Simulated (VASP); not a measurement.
A 63-atom supercell of BN (zinc blende) holds Si on the B site with a neighbouring N vacancy in charge state +0. It is relaxed twice in a fixed cell: once without spin polarisation (closed shell, 0 μB), and once spin-polarised with the total moment held at 2 μB. An open-shell state of zero total moment was not tried. All values below come from PBE GGA, VASP's PBE PAW potentials (set 64) (plane waves; VASP). Run with PREC = Normal, LREAL = Auto, ISYM = 0, EDIFF = 1E-5, 400 eV cut-off, 1×1×1 Γ-centred mesh, Gaussian smearing of 0.050 eV, potentials B N Si.

The supercell is sampled at Γ alone, which is coarse: total energies, pressure and levels can be off, energies of defects by several tenths of an eV.

### Question
Which of these two states lies lower in this supercell at Γ, and by how much?

### Answer
The state with 2 μB lies lower, by 0.22 eV.

The cell is a supercell with a defect, built from BN (zinc blende).
